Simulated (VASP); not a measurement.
All values below come from LDA (Ceperley-Alder, Perdew-Zunger), VASP's LDA PAW potentials (set 64) (plane waves; VASP).

VASP input:

### KPOINTS
```
Regular mesh
0
gamma
5 5 8
0 0 0
```

### INCAR
```
ALGO = Normal
EDIFF = 1E-6
ENCUT = 300
ISIF = 2
ISMEAR = -1
LASPH = .True.
LCHARG = .False.
LREAL = .False.
LWAVE = .False.
NELM = 100
PREC = Accurate
SIGMA = 0.05
SYSTEM = CaCl2
```

POSCAR:
```
CaCl2
1
    6.3097760000     0.0000000000     0.0000000000
    0.0000000000     6.3097760000     0.0000000000
    0.0000000000     0.0000000000     4.1219670000
Ca Cl
2 4
Direct
  0.5000000000   0.5000000000   0.5000000000
  0.0000000000   0.0000000000   0.0000000000
  0.6968000000   0.6968000000   0.0000000000
  0.3032000000   0.3032000000   0.0000000000
  0.8032000000   0.1968000000   0.5000000000
  0.1968000000   0.8032000000   0.5000000000
```

POTCAR, in this order: Ca_sv Cl (LDA.64 set). Program: vasp_std.

Output

### OSZICAR
```
       N       E                     dE             d eps       ncg     rms          rms(c)
DAV:   1     0.339120017338E+03    0.33912E+03   -0.17320E+04  1792   0.103E+03
DAV:   2    -0.246977041492E+01   -0.34159E+03   -0.33398E+03  2280   0.301E+02
DAV:   3    -0.274248213469E+02   -0.24955E+02   -0.24881E+02  2408   0.805E+01
DAV:   4    -0.284980596117E+02   -0.10732E+01   -0.10725E+01  2656   0.156E+01
DAV:   5    -0.285355805840E+02   -0.37521E-01   -0.37516E-01  2384   0.201E+00    0.672E+00
DAV:   6    -0.280753170886E+02    0.46026E+00   -0.11390E+00  1928   0.418E+00    0.454E+00
DAV:   7    -0.280199438371E+02    0.55373E-01   -0.33499E-01  2296   0.249E+00    0.171E+00
DAV:   8    -0.280183030676E+02    0.16408E-02   -0.36407E-02  2192   0.113E+00    0.185E-01
DAV:   9    -0.280185837671E+02   -0.28070E-03   -0.29126E-03  2816   0.292E-01    0.869E-02
DAV:  10    -0.280187686783E+02   -0.18491E-03   -0.30454E-04  2376   0.889E-02    0.244E-02
DAV:  11    -0.280187957624E+02   -0.27084E-04   -0.42244E-05  2312   0.374E-02    0.100E-02
DAV:  12    -0.280187958222E+02   -0.59778E-07   -0.38362E-06  1832   0.133E-02
   1 F= -.28018796E+02 E0= -.28018796E+02  d E =-.416036E-10
```

### OUTCAR
```
------------------------ aborting loop because EDIFF is reached ----------------------------------------
  FORCE on cell =-STRESS in cart. coord.  units (eV):
  Direction    XX          YY          ZZ          XY          YZ          ZX
  --------------------------------------------------------------------------------------
  Total       -1.5317155     -1.5317155     -1.7366733     -0.0000000      0.0000000      0.0000000
  in kB      -14.9539630    -14.9539630    -16.9549427     -0.0000000      0.0000000      0.0000000
  external PRESSURE =     -15.6209562 kB  Pullay stress =       0.0000000 kB
  volume of cell :      164.11
      direct lattice vectors                 reciprocal lattice vectors
     6.309776000  0.000000000  0.000000000     0.158484231  0.000000000  0.000000000
     0.000000000  6.309776000  0.000000000     0.000000000  0.158484231  0.000000000
     0.000000000  0.000000000  4.121967000     0.000000000  0.000000000  0.242602622
 POSITION                                       TOTAL-FORCE (eV/Angst)
 -----------------------------------------------------------------------------------
      3.15489      3.15489      2.06098         0.000000     -0.000000      0.000000
      0.00000      0.00000      0.00000         0.000000     -0.000000      0.000000
      4.39665      4.39665      0.00000        -0.015719     -0.015719      0.000000
      1.91312      1.91312      0.00000         0.015719      0.015719     -0.000000
      5.06801      1.24176      2.06098         0.015719     -0.015719      0.000000
      1.24176      5.06801      2.06098        -0.015719      0.015719     -0.000000
 -----------------------------------------------------------------------------------
    total drift:                                0.000000      0.000000      0.000000
  FREE ENERGIE OF THE ION-ELECTRON SYSTEM (eV)
  ---------------------------------------------------
  free  energy   TOTEN  =       -28.0187958222 eV

  energy  without entropy=      -28.0187958221  energy(sigma->0) =      -28.01879582
```
(Selected blocks of OUTCAR.)

At this cut-off the stress carries a Pulay error, which pulls relaxed volumes low.

The structure comes from a computed database's CaCl2 entry; how it stands against other phases isn't given here. The cell was not relaxed at this level, and its volume differs by -5.9 % from the start's.
